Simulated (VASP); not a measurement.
Energy against volume of HgS (zinc blende). Method: MS2 meta-GGA, VASP's PBE PAW potentials (set 64) (plane waves; VASP). Numerical set-up: 520 eV cut-off, 11×11×11 Γ-centred mesh, first-order Methfessel-Paxton smearing of 0.10 eV, potentials Hg S.

```csv
V (Å³/atom),E (eV/atom)
24.493,5.08810
25.275,5.07318
26.057,5.06839
26.838,5.07210
```

Question: Fit these four points and predict the energy of the run at 27.620 Å³/atom.

Answer: A cubic in V^(−2/3), the third-order Birch-Murnaghan form, passes through the four points with V0 = 26.08 Å³/atom and B0 = 58 GPa, and gives 5.0830 eV/atom there. The run gave 5.0829 eV/atom, -0.0 meV/atom from the fit; all five points give B0 = 58 GPa.

The compound is HgS in the zinc blende structure, metacinnabar; cinnabar is the stable form. It was relaxed first.
